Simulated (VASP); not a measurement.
All values below come from PBE GGA, VASP's PBE PAW potentials (set 64) (plane waves; VASP).

A VASP calculation is set up with these files.

POSCAR:
```
CuAu
3.6087280
  0.7585681160   0.0000000000   0.0000000000
  0.0000000000   0.7927297375   0.0000000000
  0.0000000000   0.0000000000   1.0000000000
Cu Au
1 1
Cartesian
  0.0000000000   0.0000000000   0.0000000000
  0.3890627596   0.3963648687   0.5000000000
```

### KPOINTS
```
Regular mesh
0
gamma
12 11 9
```

### INCAR
```
SYSTEM = CuAu
PREC = Accurate
ENCUT = 400
EDIFF = 1E-6
NELM = 100
ALGO = Normal
LREAL = .FALSE.
LASPH = .TRUE.
ISMEAR = 1
SIGMA = 0.1
GGA = PE
LMAXMIX = 6
LWAVE = .FALSE.
LCHARG = .FALSE.
ISIF = 2
```

POTCAR, in this order: Cu Au (PBE.64 set). Program: vasp_std.

The resulting files:

**OUTCAR**
```
 ion  position               nearest neighbor table
   1  0.000  0.000  0.000-   2 2.66   2 2.66   2 2.66   2 2.66   2 2.70   2 2.70   2 2.70   2 2.70
  LATTYP: Found a simple orthorhombic cell.
 ALAT       =     2.7374660000
 B/A-ratio  =     1.0450343493
 C/A-ratio  =     1.3182731767
 Subroutine PRICEL returns:
 Original cell was already a primitive cell.
 Subroutine GETGRP returns: Found  4 space group operations
The static configuration has the point symmetry C_2v.
The dynamic configuration has the point symmetry C_2v.
 Subroutine INISYM returns: Found  4 space group operations
 Subroutine IBZKPT returns following result:
 Found    210 irreducible k-points:

 Following reciprocal coordinates:
            Coordinates               Weight
  0.000000  0.000000  0.000000      1.000000
  0.083333  0.000000  0.000000      2.000000
  0.166667  0.000000  0.000000      2.000000
  0.250000  0.000000  0.000000      2.000000
  0.333333  0.000000  0.000000      2.000000
  0.416667  0.000000  0.000000      2.000000
  0.500000  0.000000  0.000000      1.000000
  0.000000  0.090909  0.000000      2.000000
  0.083333  0.090909  0.000000      4.000000
  0.166667  0.090909  0.000000      4.000000
  0.250000  0.090909  0.000000      4.000000
  0.333333  0.090909  0.000000      4.000000
  0.416667  0.090909  0.000000      4.000000
  0.500000  0.090909  0.000000      2.000000
  0.000000  0.181818  0.000000      2.000000
  0.083333  0.181818  0.000000      4.000000
  0.166667  0.181818  0.000000      4.000000
  0.250000  0.181818  0.000000      4.000000
  0.333333  0.181818  0.000000      4.000000
  0.416667  0.181818  0.000000      4.000000
  0.500000  0.181818  0.000000      2.000000
  0.000000  0.272727  0.000000      2.000000
  0.083333  0.272727  0.000000      4.000000
  0.166667  0.272727  0.000000      4.000000
  0.250000  0.272727  0.000000      4.000000
  0.333333  0.272727  0.000000      4.000000
  0.416667  0.272727  0.000000      4.000000
  0.500000  0.272727  0.000000      2.000000
  0.000000  0.363636  0.000000      2.000000
  0.083333  0.363636  0.000000      4.000000
  0.166667  0.363636  0.000000      4.000000
  0.250000  0.363636  0.000000      4.000000
  0.333333  0.363636  0.000000      4.000000
  0.416667  0.363636  0.000000      4.000000
  0.500000  0.363636  0.000000      2.000000
  0.000000  0.454545  0.000000      2.000000
  0.083333  0.454545  0.000000      4.000000
  0.166667  0.454545  0.000000      4.000000
  0.250000  0.454545  0.000000      4.000000
  0.333333  0.454545  0.000000      4.000000
   k-points           NKPTS =    210   k-points in BZ     NKDIM =    210   number of bands    NBANDS=     15
   number of dos      NEDOS =    301   number of ions     NIONS =      2
   total plane-waves  NPLWV =   8640
   dimension x,y,z NGX =    18 NGY =   20 NGZ =   24
   dimension x,y,z NGXF=    36 NGYF=   40 NGZF=   48
   ions per type =               1   1
   PREC   = accura    normal or accurate (medium, high low for compatibility)
   ISTART =      0    job   : 0-new  1-cont  2-samecut
   ICHARG =      2    charge: 1-file 2-atom 10-const
   ISPIN  =      1    spin polarized calculation?
   LNONCOLLINEAR =      F non collinear calculations
   LSORBIT =      F    spin-orbit coupling
   INIWAV =      1    electr: 0-lowe 1-rand  2-diag
   ENCUT  =  400.0 eV  29.40 Ry    5.42 a.u.   4.46  4.67  5.88*2*pi/ulx,y,z
   NELM   =    100;   NELMIN=  2; NELMDL= -5     # of ELM steps
   EDIFF  = 0.1E-05   stopping-criterion for ELM
   LREAL  =      F    real-space projection
   NLSPLINE    = F    spline interpolate recip. space projectors
...
```

OSZICAR:
```
       N       E                     dE             d eps       ncg     rms          rms(c)
DAV:   1     0.115166111847E+03    0.11517E+03   -0.98265E+03  6620   0.174E+03
DAV:   2    -0.427349712729E+01   -0.11944E+03   -0.11378E+03  6412   0.302E+02
DAV:   3    -0.795348698828E+01   -0.36800E+01   -0.36440E+01  8043   0.634E+01
DAV:   4    -0.799063487682E+01   -0.37148E-01   -0.37142E-01  6928   0.542E+00
DAV:   5    -0.799182931386E+01   -0.11944E-02   -0.11944E-02  9740   0.108E+00    0.123E+01
DAV:   6    -0.742189918285E+01    0.56993E+00   -0.79323E+00  6373   0.838E+01    0.564E+00
DAV:   7    -0.707887486342E+01    0.34302E+00   -0.32425E+00  7802   0.893E+01    0.625E+00
DAV:   8    -0.700659641712E+01    0.72278E-01   -0.28284E-01  8169   0.152E+01    0.290E+00
DAV:   9    -0.699870976714E+01    0.78866E-02   -0.22635E-02  9817   0.372E+00    0.111E-01
DAV:  10    -0.699851997581E+01    0.18979E-03   -0.22218E-03  7884   0.616E-01    0.701E-02
DAV:  11    -0.699852607391E+01   -0.60981E-05   -0.49378E-05  7923   0.748E-02    0.452E-02
DAV:  12    -0.699852090815E+01    0.51658E-05   -0.17371E-06  6115   0.484E-02    0.246E-03
DAV:  13    -0.699852079682E+01    0.11132E-06   -0.68416E-07  4088   0.218E-02
   1 F= -.69985208E+01 E0= -.69985417E+01  d E =0.626571E-04
```

**OUTCAR**
```
------------------------ aborting loop because EDIFF is reached ----------------------------------------
  FORCE on cell =-STRESS in cart. coord.  units (eV):
  Direction    XX          YY          ZZ          XY          YZ          ZX
  --------------------------------------------------------------------------------------
  Total        2.0598962      1.5388732      1.5794390      0.0000000      0.0000000      0.0000000
  in kB      116.7814158     87.2431305     89.5429186      0.0000000      0.0000000      0.0000000
  external PRESSURE =      97.8558217 kB  Pullay stress =       0.0000000 kB
  volume of cell :       28.26
      direct lattice vectors                 reciprocal lattice vectors
     2.737466000  0.000000000  0.000000000     0.365301341  0.000000000  0.000000000
     0.000000000  2.860746000  0.000000000     0.000000000  0.349559171  0.000000000
     0.000000000  0.000000000  3.608728000     0.000000000  0.000000000  0.277105950
 POSITION                                       TOTAL-FORCE (eV/Angst)
 -----------------------------------------------------------------------------------
      0.00000      0.00000      0.00000         0.140205      0.000000      0.000000
      1.40402      1.43037      1.80436        -0.140205      0.000000      0.000000
 -----------------------------------------------------------------------------------
    total drift:                                0.000163      0.000000     -0.000000
  FREE ENERGIE OF THE ION-ELECTRON SYSTEM (eV)
  ---------------------------------------------------
  free  energy   TOTEN  =        -6.9985207968 eV

  energy  without entropy=       -6.9985834539  energy(sigma->0) =       -6.99854168
```
(Selected blocks of OUTCAR.)

The compound is CuAu in the L1_0 structure. The cell was not relaxed at this level, atoms are displaced from their ideal sites.
